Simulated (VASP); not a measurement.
Calculation: LDA (Ceperley-Alder, Perdew-Zunger) with spin-orbit coupling, VASP's LDA PAW potentials (set 64) (plane waves; VASP).

VASP input:

**POSCAR**
```
CdF2
1
    0.0000000000     2.6579661536     2.6579661536
    2.6579661536     0.0000000000     2.6579661536
    2.6579661536     2.6579661536     0.0000000000
Cd F
1 2
Direct
  0.0000000000   0.0000000000   0.0000000000
  0.2500000000   0.2500000000   0.2500000000
  0.7500000000   0.7500000000   0.7500000000
```

### KPOINTS_OPT
```
k-points along high-symmetry lines
8
Line-mode
Reciprocal
  0.000000   0.000000   0.000000 ! GAMMA
  0.500000   0.000000   0.500000 ! X

  0.500000   0.000000   0.500000 ! X
  0.625000   0.250000   0.625000 ! U

  0.375000   0.375000   0.750000 ! K
  0.000000   0.000000   0.000000 ! GAMMA

  0.000000   0.000000   0.000000 ! GAMMA
  0.500000   0.500000   0.500000 ! L

  0.500000   0.500000   0.500000 ! L
  0.500000   0.250000   0.750000 ! W

  0.500000   0.250000   0.750000 ! W
  0.500000   0.000000   0.500000 ! X
```

KPOINTS:
```
Automatic
0
Gamma
  7 7 7
```

### INCAR
```
SYSTEM = CdF2
PREC = Accurate
ENCUT = 520
EDIFF = 1E-6
NELM = 100
ALGO = Normal
LREAL = .FALSE.
LASPH = .TRUE.
ISMEAR = 0
SIGMA = 0.05
LMAXMIX = 4
LWAVE = .FALSE.
LCHARG = .FALSE.
LSORBIT = .TRUE.
MAGMOM = 0 0 0 0 0 0 0 0 0
GGA_COMPAT = .FALSE.
```

POTCAR, in this order: Cd F (LDA.64 set). Program: vasp_ncl.

Output

OUTCAR:
```
 ion  position               nearest neighbor table
   1  0.000  0.000  0.000-   3 2.30   3 2.30   3 2.30   2 2.30   2 2.30   2 2.30   3 2.30   2 2.30
  LATTYP: Found a face centered cubic cell.
 ALAT       =     5.3159323072
 Subroutine PRICEL returns:
 Original cell was already a primitive cell.
 Subroutine GETGRP returns: Found 48 space group operations
The static configuration has the point symmetry O_h .
The dynamic configuration has the point symmetry O_h .
The overall configuration has the point symmetry O_h .
 Subroutine INISYM returns: Found 48 space group operations
 Subroutine IBZKPT returns following result:
 Found     20 irreducible k-points:

 Following reciprocal coordinates:
            Coordinates               Weight
  0.000000  0.000000  0.000000      1.000000
  0.142857  0.000000  0.000000      8.000000
  0.285714  0.000000  0.000000      8.000000
  0.428571  0.000000  0.000000      8.000000
  0.142857  0.142857  0.000000      6.000000
  0.285714  0.142857  0.000000     24.000000
  0.428571  0.142857  0.000000     24.000000
 -0.428571  0.142857  0.000000     24.000000
 -0.285714  0.142857  0.000000     24.000000
 -0.142857  0.142857  0.000000     12.000000
  0.285714  0.285714  0.000000      6.000000
  0.428571  0.285714  0.000000     24.000000
 -0.428571  0.285714  0.000000     24.000000
 -0.285714  0.285714  0.000000     12.000000
  0.428571  0.428571  0.000000      6.000000
 -0.428571  0.428571  0.000000     12.000000
  0.428571  0.285714  0.142857     24.000000
 -0.428571  0.285714  0.142857     48.000000
 -0.428571  0.428571  0.142857     24.000000
 -0.285714  0.428571  0.142857     24.000000
   k-points           NKPTS =     20   k-points in BZ     NKDIM =     20   number of bands    NBANDS=     34
   number of dos      NEDOS =    301   number of ions     NIONS =      3
   total plane-waves  NPLWV =  21952
   dimension x,y,z NGX =    28 NGY =   28 NGZ =   28
   dimension x,y,z NGXF=    56 NGYF=   56 NGZF=   56
   ions per type =               1   2
   PREC   = accura    normal or accurate (medium, high low for compatibility)
   ISTART =      0    job   : 0-new  1-cont  2-samecut
   ICHARG =      2    charge: 1-file 2-atom 10-const
   ISPIN  =      1    spin polarized calculation?
   LNONCOLLINEAR =      T non collinear calculations
   LSORBIT =      T    spin-orbit coupling
   INIWAV =      1    electr: 0-lowe 1-rand  2-diag
   ENCUT  =  520.0 eV  38.22 Ry    6.18 a.u.   6.99  6.99  6.99*2*pi/ulx,y,z
   NELM   =    100;   NELMIN=  2; NELMDL= -5     # of ELM steps
   EDIFF  = 0.1E-05   stopping-criterion for ELM
   LREAL  =      F    real-space projection
   NLSPLINE    = F    spline interpolate recip. space projectors
   LMAXMIX     =    4 max onsite mixed and CHGCAR
   VOSKOWN=      0    Vosko Wilk Nusair interpolation
   EDIFFG = 0.1E-04   stopping-criterion for IOM
   NSW    =      0    number of steps for IOM
   NBLOCK =      1;   KBLOCK =      1    inner block; outer block
   IBRION =     -1    ionic relax: 0-MD 1-quasi-New 2-CG
   NFREE  =      0    steps in history (QN), initial steepest desc. (CG)
   ISIF   =      2    stress and relaxation
   ISYM   =      2    0-nonsym 1-usesym 2-fastsym
   TEIN   =    0.0    initial temperature
   TEBEG  =    0.0;   TEEND  =   0.0 temperature during run
   SMASS  =  -3.00    Nose mass-parameter (am)
   PSTRESS=    0.0 pullay stress
   NELECT =      26.0000    total number of electrons
   EFERMI =   0.00;   METHOD = LEGACY
   ISMEAR =     0;   SIGMA  =   0.05  broadening in eV -4-tet -1-fermi 0-gaus
   IALGO  =     38    algorithm
   LDIAG  =      T    sub-space diagonalisation (order eigenvalues)
   IMIX   =      4    mixing-type and parameters
     AMIX     =   0.40;   BMIX     =  1.00
     AMIX_MAG =   1.60;   BMIX_MAG =  1.00
...
```

File OSZICAR:
```
       N       E                     dE             d eps       ncg     rms          rms(c)
DAV:   1     0.237920513433E+03    0.23792E+03   -0.15026E+04  1368   0.158E+03
DAV:   2    -0.797080878228E-01   -0.23800E+03   -0.22714E+03  1456   0.422E+02
DAV:   3    -0.141743522497E+02   -0.14095E+02   -0.14022E+02  1542   0.115E+02
DAV:   4    -0.142811561320E+02   -0.10680E+00   -0.10673E+00  1496   0.103E+01
DAV:   5    -0.142815601100E+02   -0.40398E-03   -0.40396E-03  1504   0.606E-01    0.111E+01
DAV:   6    -0.127765060584E+02    0.15051E+01   -0.40141E+00  1936   0.426E+01    0.829E+00
DAV:   7    -0.127933338689E+02   -0.16828E-01   -0.76824E-01  1372   0.980E+00    0.490E+00
DAV:   8    -0.127720719288E+02    0.21262E-01   -0.15490E-01  1394   0.432E+00    0.824E-01
DAV:   9    -0.127612069386E+02    0.10865E-01   -0.27679E-02  1792   0.284E+00    0.224E-01
DAV:  10    -0.127615468763E+02   -0.33994E-03   -0.39202E-03  1370   0.575E-01    0.704E-02
DAV:  11    -0.127615677175E+02   -0.20841E-04   -0.64834E-05  1646   0.200E-01    0.204E-02
DAV:  12    -0.127615733572E+02   -0.56397E-05   -0.16309E-05  1510   0.754E-02    0.105E-02
DAV:  13    -0.127615728610E+02    0.49618E-06   -0.30906E-06  1442   0.232E-02
   1 F= -.12761573E+02 E0= -.12761573E+02  d E =-.979247E-14  mag=    -0.0000     0.0000    -0.0000
       N       E                     dE             ncg
       N       E                     dE             ncg
       N       E                     dE             ncg
```

**OUTCAR**
```
------------------------ aborting loop because EDIFF is reached ----------------------------------------
  FORCE on cell =-STRESS in cart. coord.  units (eV):
  Direction    XX          YY          ZZ          XY          YZ          ZX
  --------------------------------------------------------------------------------------
  Total       -0.0273572     -0.0273572     -0.0273572      0.0000000      0.0000000     -0.0000000
  in kB       -1.1670877     -1.1670877     -1.1670877      0.0000000      0.0000000     -0.0000000
  external PRESSURE =      -1.1670877 kB  Pullay stress =       0.0000000 kB
  volume of cell :       37.56
      direct lattice vectors                 reciprocal lattice vectors
     0.000000000  2.657966154  2.657966154    -0.188113757  0.188113757  0.188113757
     2.657966154  0.000000000  2.657966154     0.188113757 -0.188113757  0.188113757
     2.657966154  2.657966154  0.000000000     0.188113757  0.188113757 -0.188113757
 POSITION                                       TOTAL-FORCE (eV/Angst)
 -----------------------------------------------------------------------------------
      0.00000      0.00000      0.00000         0.000000      0.000000      0.000000
      1.32898      1.32898      1.32898         0.000000      0.000000      0.000000
      3.98695      3.98695      3.98695        -0.000000     -0.000000     -0.000000
 -----------------------------------------------------------------------------------
    total drift:                                0.000000      0.000000      0.000000
  FREE ENERGIE OF THE ION-ELECTRON SYSTEM (eV)
  ---------------------------------------------------
  free  energy   TOTEN  =       -12.7615728610 eV

  energy  without entropy=      -12.7615728610  energy(sigma->0) =      -12.76157286

 Ion:    1  E_soc:     -0.0487567

 Ion:    2  E_soc:     -0.0005720

 Ion:    3  E_soc:     -0.0005720
```
(Selected blocks of OUTCAR.)

The structure comes from a computed database's CdF2 entry (Fm-3m); how it stands against other phases isn't given here. It was relaxed first.
